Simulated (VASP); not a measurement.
# Ga2AsN (R3m) in VASP: notebook

The runs below take Ga2AsN through relaxation of cell and atoms, with PBE, LDA, PBEsol, r2SCAN.

Everything below comes from runs of VASP 6.6.1. Logs are shortened: lines on timing, memory, paths and dates and some standing lists are left out, and cuts for length are marked.

**1. The structure**

The structure is trigonal, space group R3m (No. 160). The conventional cell has a = 3.626 Å, b = 3.626 Å, c = 17.766 Å, α = 90.00°, β = 90.00°, γ = 120.00°. Ga (site symmetry 3m) is surrounded by 3 N at 2.22 Å and 1 As at 2.22 Å. Around Ga (site symmetry 3m) lie 3 As at 2.22 Å and 1 N at 2.22 Å. N (site symmetry 3m) has 4 Ga at 2.22 Å as nearest neighbours. Around As (site symmetry 3m) lie 4 Ga at 2.22 Å.

The cell comes from a database or a generator and needn't be the stable form of this composition.

**2. Relaxation of cell and atoms, PBE**

INCAR

```
PREC     = Accurate       # precision mode
ENCUT    = 600            # plane-wave cutoff, eV
EDIFF    = 1E-7           # SCF threshold, eV
ISMEAR   = 0              # smearing method
SIGMA    = 0.02           # smearing width, eV
LREAL    = F              # projectors in reciprocal space
LASPH    = T              # aspherical terms in the spheres
NELM     = 80             # most SCF steps
ALGO     = Fast           # electronic algorithm
ISIF     = 3              # what is computed and relaxed
LWAVE    = F              # write WAVECAR
LCHARG   = F              # write CHGCAR
GGA      = PE             # functional
IBRION   = 2              # ionic algorithm
NSW      = 40             # ionic steps
EDIFFG   = -0.01          # ionic threshold
```

KPOINTS

```
Automatic mesh
0
Gamma
  8 8 8
```

POSCAR

```
Ga2AsN
1.0
    0.0000000000     -2.5642958300     -2.5642958300
   -2.5642958300      0.0000000000     -2.5642958300
    2.5642958300      2.5642958300     -5.1285916600
Ga N As
2 1 1
Direct
    0.5000000000      0.5000000000      0.5000000000
    0.0000000000      0.0000000000      0.0000000000
    0.8750000000      0.8750000000      0.3750000000
    0.3750000000      0.3750000000      0.8750000000
```

Potentials or basis: VASP PAW PBE potentials, release 64 (Ga_d, N, As).

The run is started by

```
$ cat potpaw_PBE.64/Ga_d/POTCAR potpaw_PBE.64/N/POTCAR potpaw_PBE.64/As/POTCAR > POTCAR
$ mpirun -np 1 vasp_std > vasp.out
```

OUTCAR:

```text
PREC = Accurate
   ENCUT = 600
   EDIFF = 1E-7
   ISMEAR = 0
   LREAL = F
   LASPH = T
   NELM = 80
   ISIF = 3
   GGA = PE
   IBRION = 2
   NSW = 40
   EDIFFG = -0.01

 ion  position               nearest neighbor table
   1  0.500  0.500  0.500-   3 2.22   4 2.22   3 2.22   3 2.22
   2  0.000  0.000  0.000-   3 2.22   4 2.22   4 2.22   4 2.22
   3  0.875  0.875  0.375-   1 2.22   1 2.22   1 2.22   2 2.22
   4  0.375  0.375  0.875-   2 2.22   2 2.22   1 2.22   2 2.22

  LATTYP: Found a trigonal (rhomboedric) cell.
 ALAT       =     6.2812163330
 COS(alpha) =     0.8333333333

  Lattice vectors:

 A1 = (   2.5642958300,   5.1285916600,  -2.5642958300)
 A2 = (   5.1285916600,   2.5642958300,  -2.5642958300)
 A3 = (   2.5642958300,   2.5642958300,  -5.1285916600)

Analysis of symmetry for initial positions (statically):
=====================================================================
 Subroutine PRICEL returns:
 Original cell was already a primitive cell.

 Routine SETGRP: Setting up the symmetry group for a
 trigonal (rhombohedral) supercell.

 Subroutine GETGRP returns: Found  6 space group operations
 (whereof  6 operations were pure point group operations)
 out of a pool of 12 trial point group operations.

The static configuration has the point symmetry C_3v.

Analysis of symmetry for dynamics (positions and initial velocities):
=====================================================================
 Subroutine PRICEL returns:
 Original cell was already a primitive cell.

 Routine SETGRP: Setting up the symmetry group for a
 trigonal (rhombohedral) supercell.

 Subroutine GETGRP returns: Found  6 space group operations
 (whereof  6 operations were pure point group operations)
 out of a pool of 12 trial point group operations.

The dynamic configuration has the point symmetry C_3v.

 Subroutine INISYM returns: Found  6 space group operations
 (whereof  6 operations are pure point group operations),
 and found     1 'primitive' translations

----------------------------------------------------------------------------------------

                                     Primitive cell

  volume of cell :      67.4473

  direct lattice vectors                    reciprocal lattice vectors
     0.000000000 -2.564295830 -2.564295830     0.097492652 -0.292477955 -0.097492652
    -2.564295830  0.000000000 -2.564295830    -0.292477955  0.097492652 -0.097492652
     2.564295830  2.564295830 -5.128591660     0.097492652  0.097492652 -0.097492652

  length of vectors
     3.626461941  3.626461941  6.281216333     0.323346545  0.323346545  0.168862226
[... 108 lines left out ...]
  Thomas-Fermi vector in A             =   2.457241
   LORBIT       =      0    0 simple, 1 ext, 2 COOP (PROOUT), +10 PAW based schemes
   GGA     = PE    functional components
   LHFCALC =     F    Hartree Fock is set to
   AEXX    =    0.0000 exact exchange contribution
   IVDW    =     0    specifies the selected vdW correction
   LEPSILON=     F    determine dielectric tensor
   LRPA    =     F    only Hartree local field effects (RPA)
 conjugate gradient relaxation of ions
 non-spin polarized calculation
 RMM-DIIS sequential band-by-band and
 Gauss-broadening in eV      SIGMA  =   0.02
  energy-cutoff  :      600.00
  volume of cell :       67.45
 maximum number of plane-waves:      2297
 NGX is ok and might be reduce to    30
   NGX = 15   NGY = 15   NGZ = 25

--------------------------------------- Ionic step        1  -------------------------------------------

 number of electron      36.0000007 magnetization

 Free energy of the ion-electron system (eV)
  ---------------------------------------------------
  ext. energy  EPLUGINS =         0.00000000
  ---------------------------------------------------
  free energy    TOTEN  =       -17.87001010 eV

  energy without entropy =      -17.86996524  energy(sigma->0) =      -17.86998767

------------------------ aborting loop because EDIFF is reached ----------------------------------------

  FORCE on cell =-STRESS in cart. coord.  units (eV):
  Direction    XX          YY          ZZ          XY          YZ          ZX
  --------------------------------------------------------------------------------------
  -------------------------------------------------------------------------------------
  Total        3.6926519      3.6926519      3.6926519     -0.3168997      0.3168997      0.3168997
  in kB       87.7171648     87.7171648     87.7171648     -7.5277995      7.5277995      7.5277995
  external PRESSURE =      87.7171648 kB  Pullay stress =       0.0000000 kB
[... 63 lines left out ...]
--------------------------------------- Ionic step        3  -------------------------------------------

 number of electron      35.9999988 magnetization

 E-fermi :   3.7832     XC(G=0):  -9.8325

 val. band max:        3.7782572302   @ k =   0.0000   0.0000   0.2500
 cond. band min:       3.7992659897   @ k =   0.0000   0.0000   0.5000
 fundamental gap:      0.0210087595
 Fermi energy:         3.7831630037

 k-point     1 :       0.0000    0.0000    0.0000
  band No.  band energies     occupation
      1     -11.3337      2.00000
      2     -11.0822      2.00000
      3     -11.0822      2.00000
      4     -11.0474      2.00000
      5     -11.0474      2.00000
      6     -10.9448      2.00000
[... 622 lines left out ...]
  FREE ENERGIE OF THE ION-ELECTRON SYSTEM (eV)
  ---------------------------------------------------
  free  energy   TOTEN  =       -18.7951784036 eV

  energy  without entropy=      -18.7950591402  energy(sigma->0) =      -18.79511877

[... ionic steps 4 to 9 ...]

--------------------------------------- Ionic step       10  -------------------------------------------

 number of electron      35.9999996 magnetization

------------------------ aborting loop because EDIFF is reached ----------------------------------------
[... 71 lines left out ...]
--------------------------------------- Ionic step       12  -------------------------------------------

 number of electron      35.9999995 magnetization

 Free energy of the ion-electron system (eV)
  ---------------------------------------------------
  ext. energy  EPLUGINS =         0.00000000
  ---------------------------------------------------
  free energy    TOTEN  =       -19.02609300 eV

  energy without entropy =      -19.02593275  energy(sigma->0) =      -19.02601288

 E-fermi :   5.0698     XC(G=0): -10.2586

 val. band max:        5.0443035947   @ k =   0.1250   0.0000   0.0000
 cond. band min:       5.0749578518   @ k =  -0.1250  -0.1250   0.2500
 fundamental gap:      0.0306542572
 Fermi energy:         5.0697918386

 k-point     1 :       0.0000    0.0000    0.0000
  band No.  band energies     occupation
      1     -11.1317      2.00000
      2     -10.4644      2.00000
      3     -10.4644      2.00000
      4     -10.4050      2.00000
      5     -10.4050      2.00000
      6     -10.3911      2.00000
[... 622 lines left out ...]
  FREE ENERGIE OF THE ION-ELECTRON SYSTEM (eV)
  ---------------------------------------------------
  free  energy   TOTEN  =       -19.0260930009 eV

  energy  without entropy=      -19.0259327535  energy(sigma->0) =      -19.02601288

 reached required accuracy - stopping structural energy minimisation
```

OSZICAR:

```text
N       E                     dE             d eps       ncg     rms          rms(c)
DAV:   1     0.272335521317E+03    0.27234E+03   -0.19684E+04  2960   0.284E+03
DAV:   2     0.169480299747E+02   -0.25539E+03   -0.24945E+03  3050   0.532E+02
DAV:   3    -0.183325714894E+02   -0.35281E+02   -0.34896E+02  3472   0.151E+02
[... 152 lines left out ...]
RMM:   4    -0.190260927373E+02    0.63974E-05   -0.11232E-04  3960   0.933E-02    0.726E-03
RMM:   5    -0.190260932730E+02   -0.53576E-06   -0.14030E-05  4002   0.340E-02    0.451E-03
RMM:   6    -0.190260929202E+02    0.35283E-06   -0.36528E-06  3574   0.216E-02    0.155E-03
RMM:   7    -0.190260929734E+02   -0.53245E-07   -0.11485E-06  3105   0.102E-02    0.525E-04
RMM:   8    -0.190260930009E+02   -0.27509E-07   -0.25481E-07  2048   0.540E-03
  12 F= -.19026093E+02 E0= -.19026013E+02  d E =-.453441E-04
```

CONTCAR:

```text
Ga2AsN
   1.00000000000000
    -0.0000000000000000   -2.5698673493261692   -2.5698673493261692
    -2.5698673493261692   -0.0000000000000000   -2.5698673493261692
     2.6624219323514882    2.6624219323514882   -5.2322892816776569
  Ga              N               As
     2     1     1
Direct
     0.5135399193939946    0.5135399193939946    0.4593802418180162
     0.9833406234250224    0.9833406234250224    0.0499781297249329
     0.8758563290249310    0.8758563290249310    0.3724310129252065
     0.3772631281560518    0.3772631281560518    0.8682106155318442

  0.00000000E+00  0.00000000E+00  0.00000000E+00
  0.00000000E+00  0.00000000E+00  0.00000000E+00
  0.00000000E+00  0.00000000E+00  0.00000000E+00
  0.00000000E+00  0.00000000E+00  0.00000000E+00
```

Run time: 12 min. Hardware: 1 thread of AMD EPYC 9R45 (Zen 5), shared host; peak memory 0.27 GiB.

What came out:

- Free energy: -19.0261 eV
- Relaxed volume: 17.43 Å³/atom
- Relaxed cell: a = 3.634 Å, b = 3.634 Å, c = 6.446 Å, α = 73.63°, β = 73.63°, γ = 60.00°
- Space group after relaxing (to 0.05 Å): R3m (No. 160)
- Energy gained by relaxing: 289.0 meV/atom
- Ionic steps: 12
- Pressure after relaxing: 0.0 GPa
- Largest force after relaxing: 0.007 eV/Å
- Band gap on the k mesh: none (metal or under the smearing width)

Forces on the atoms (eV/Å):
```
Ga   0.004  0.004 -0.004
Ga  -0.004 -0.004  0.004
N   -0.001 -0.001  0.001
As   0.001  0.001 -0.001
```

Step by step:
| step | energy change (eV) | largest force (eV/Å) | pressure (GPa) | volume (Å³) |
| --- | --- | --- | --- | --- |
| 1 | 0.0000 | 4.3895 | 8.77 | 67.45 |
| 2 | -0.9203 | 1.1729 | -6.43 | 76.86 |
| 3 | -0.9252 | 1.4246 | -5.65 | 75.99 |
| 4 | -1.1099 | 0.5567 | -0.01 | 70.58 |
| 5 | -1.1130 | 0.3591 | -0.81 | 71.13 |
| 6 | -1.1440 | 0.3497 | 0.26 | 69.83 |
| 7 | -1.1465 | 0.3856 | 0.73 | 69.35 |
| 8 | -1.1557 | 0.0845 | -0.04 | 69.66 |
| 9 | -1.1557 | 0.0855 | -0.02 | 69.65 |
| 10 | -1.1560 | 0.0243 | 0.10 | 69.62 |
| 11 | -1.1560 | 0.0219 | 0.09 | 69.63 |
| 12 | -1.1561 | 0.0066 | -0.03 | 69.72 |

Final structure:
```
Ga N As
1.0
     0.00000   -2.56987   -2.56987
    -2.56987    0.00000   -2.56987
     2.66242    2.66242   -5.23229
Ga N As
2 1 1
Cartesian
  -0.0967 -0.0967 -5.0431
  -2.3940 -2.3940 -5.3156
  -1.2593 -1.2593 -6.4503
  1.3420 1.3420 -6.4818
```

Levels at points of the mesh, in eV from the Fermi level:
```
           k point  band 14  band 15  band 16  band 17  band 18  band 19  band 20  band 21  band 22
(0.00, 0.00, 0.00)    -2.82    -2.82    -1.96    -1.54     0.40     0.40     3.23     5.07     5.07
(0.50, 0.00, 0.00)    -6.54    -4.36    -4.01    -3.73    -1.58     1.51     2.97     3.13     4.07
(0.50, 0.50, 0.00)    -7.19    -3.88    -3.75    -2.06    -1.25     0.32     1.40     2.20     5.15
(0.00, 0.00, 0.50)    -5.08    -2.79    -2.79    -0.05     0.24     0.24     3.27     3.66     5.34
```

**3. Relaxation of cell and atoms, LDA**

INCAR

```
SYSTEM = Ga2AsN
ALGO     = Normal         ! electronic algorithm
EDIFF    = 1E-7           ! SCF threshold, eV
EDIFFG   = -0.02          ! ionic threshold
ENCUT    = 300            ! plane-wave cutoff, eV
GGA      = CA             ! functional
IBRION   = 2              ! ionic algorithm
ISIF     = 3              ! what is computed and relaxed
ISMEAR   = 0              ! smearing method
LASPH    = .TRUE.         ! aspherical terms in the spheres
LCHARG   = .FALSE.        ! write CHGCAR
LREAL    = .FALSE.        ! projectors in reciprocal space
LWAVE    = .FALSE.        ! write WAVECAR
NELM     = 60             ! most SCF steps
NSW      = 40             ! ionic steps
PREC     = Accurate       ! precision mode
SIGMA    = 0.02           ! smearing width, eV
```

KPOINTS

```
k-points
0
G
  4 4 4
  0 0 0
```

POSCAR is that of step 2.

Potentials or basis: VASP PAW LDA potentials, release 64 (Ga_d, N, As).

The run is started by

```
$ cat potpaw_LDA.64/Ga_d/POTCAR potpaw_LDA.64/N/POTCAR potpaw_LDA.64/As/POTCAR > POTCAR
$ mpirun -np 1 vasp_std > vasp.out
```

Wall time 40 s (1 thread of Intel Xeon 6975P-C (Granite Rapids), shared host); peak memory 0.13 GiB.

The run converged, but a check on its numbers failed (symmetry, net force, bounds or a known fault of this set-up), so they aren't taken as properties of the crystal.

Caveat: the k mesh is coarse (spacing up to 0.51 Å⁻¹), so the values aren't converged; the cutoff lies under the usual one of these potentials, so the numbers hold a large basis-set error.

**4. Relaxation of cell and atoms, PBEsol**

INCAR

```
SYSTEM = Ga2AsN
PREC = Accurate
ENCUT = 200
EDIFF = 1E-7
ISMEAR = 0
SIGMA = 0.02
LREAL = .False.
LASPH = .True.
NELM = 60
ALGO = Normal
ISIF = 3
LWAVE = .False.
LCHARG = .False.
GGA = PS
IBRION = 2
NSW = 60
EDIFFG = -0.005
```

KPOINTS

```
Automatic mesh
0
Gamma
  8 8 8
  0 0 0
```

POSCAR is that of step 3.

Potentials or basis: VASP PAW PBE potentials, release 64 (Ga_d, N, As).

The run is started by

```
$ cat potpaw_PBE.64/Ga_d/POTCAR potpaw_PBE.64/N/POTCAR potpaw_PBE.64/As/POTCAR > POTCAR
$ mpirun -np 1 vasp_std > vasp.out
```

OUTCAR:

```text
SYSTEM = Ga2AsN
   PREC = Accurate
   ENCUT = 200
   EDIFF = 1E-7
   ISMEAR = 0
   LREAL = .False.
   LASPH = .True.
   NELM = 60
   ISIF = 3
   GGA = PS
   IBRION = 2
   NSW = 60
   EDIFFG = -0.005

 ion  position               nearest neighbor table
   1  0.500  0.500  0.500-   3 2.22   4 2.22   3 2.22   3 2.22
   2  0.000  0.000  0.000-   3 2.22   4 2.22   4 2.22   4 2.22
   3  0.875  0.875  0.375-   1 2.22   1 2.22   1 2.22   2 2.22
   4  0.375  0.375  0.875-   2 2.22   2 2.22   1 2.22   2 2.22

  LATTYP: Found a trigonal (rhomboedric) cell.
 ALAT       =     6.2812163330
 COS(alpha) =     0.8333333333

  Lattice vectors:

 A1 = (   2.5642958300,   5.1285916600,  -2.5642958300)
 A2 = (   5.1285916600,   2.5642958300,  -2.5642958300)
 A3 = (   2.5642958300,   2.5642958300,  -5.1285916600)

Analysis of symmetry for initial positions (statically):
=====================================================================
 Subroutine PRICEL returns:
 Original cell was already a primitive cell.

 Routine SETGRP: Setting up the symmetry group for a
 trigonal (rhombohedral) supercell.

 Subroutine GETGRP returns: Found  6 space group operations
 (whereof  6 operations were pure point group operations)
 out of a pool of 12 trial point group operations.

The static configuration has the point symmetry C_3v.

[... 203 lines left out ...]
--------------------------------------- Ionic step        2  -------------------------------------------

 number of electron      35.9999990 magnetization

 E-fermi :  22.1038     XC(G=0): -16.2492

 val. band max:       22.0283201368   @ k =   0.5000   0.3750   0.0000
 cond. band min:      22.1176200459   @ k =  -0.1250   0.0000   0.1250
 fundamental gap:      0.0892999091
 Fermi energy:        22.1037592424

 k-point     1 :       0.0000    0.0000    0.0000
  band No.  band energies     occupation
      1      -6.4204      2.00000
      2      -2.8453      2.00000
      3      -0.6066      2.00000
      4      -0.6066      2.00000
      5       0.1253      2.00000
      6       0.1253      2.00000
[... 660 lines left out ...]
  FREE ENERGIE OF THE ION-ELECTRON SYSTEM (eV)
  ---------------------------------------------------
  free  energy   TOTEN  =       -20.8487186395 eV

  energy  without entropy=      -20.8486919161  energy(sigma->0) =      -20.84870528

[... ionic steps 4 to 22 ...]

--------------------------------------- Ionic step       23  -------------------------------------------

 number of electron      35.9999991 magnetization

------------------------ aborting loop because EDIFF is reached ----------------------------------------
[... 71 lines left out ...]
--------------------------------------- Ionic step       25  -------------------------------------------

 number of electron      35.9999991 magnetization

 Free energy of the ion-electron system (eV)
  ---------------------------------------------------
  ext. energy  EPLUGINS =         0.00000000
  ---------------------------------------------------
  free energy    TOTEN  =       -22.89003678 eV

  energy without entropy =      -22.88976961  energy(sigma->0) =      -22.88990320

 E-fermi :   8.1680     XC(G=0): -11.7416

 val. band max:        8.1644619303   @ k =  -0.1250  -0.1250   0.1250
 cond. band min:       8.1716178868   @ k =   0.1250   0.0000   0.0000
 fundamental gap:      0.0071559564
 Fermi energy:         8.1680068176

 k-point     1 :       0.0000    0.0000    0.0000
  band No.  band energies     occupation
      1     -10.7430      2.00000
      2      -8.4447      2.00000
      3      -8.3964      2.00000
      4      -8.3964      2.00000
      5      -8.1980      2.00000
      6      -8.1980      2.00000
[... 622 lines left out ...]
  FREE ENERGIE OF THE ION-ELECTRON SYSTEM (eV)
  ---------------------------------------------------
  free  energy   TOTEN  =       -22.8900367826 eV

  energy  without entropy=      -22.8897696146  energy(sigma->0) =      -22.88990320

 reached required accuracy - stopping structural energy minimisation
```

CONTCAR:

```text
Ga2AsN
   1.00000000000000
     0.0000000000000000   -2.3589522710903950   -2.3589522710903950
    -2.3589522710903950    0.0000000000000000   -2.3589522710903950
     2.4564828100154679    2.4564828100154679   -4.8154350811058633
  Ga              N               As
     2     1     1
Direct
     0.5153894551165230    0.5153894551165230    0.4538316346504314
     0.9820522779209794    0.9820522779209794    0.0538431662370618
     0.8715535755584835    0.8715535755584835    0.3853392733245491
     0.3810046914040140    0.3810046914040140    0.8569859257879577

  0.00000000E+00  0.00000000E+00  0.00000000E+00
  0.00000000E+00  0.00000000E+00  0.00000000E+00
  0.00000000E+00  0.00000000E+00  0.00000000E+00
  0.00000000E+00  0.00000000E+00  0.00000000E+00
```

Wall time 3.5 min (1 thread of Intel Xeon 6975P-C (Granite Rapids), shared host); peak memory 0.15 GiB.

The run converged, but a check on its numbers failed (symmetry, net force, bounds or a known fault of this set-up), so they aren't taken as properties of the crystal.

Caveat: the cutoff lies under the usual one of these potentials, so the numbers hold a large basis-set error; the volume moved by over 15 % at a fixed basis, so the end points are rough; the PAW data sets were made with another functional, which shifts forces and pressure a little.

[end of part 1 of 2]
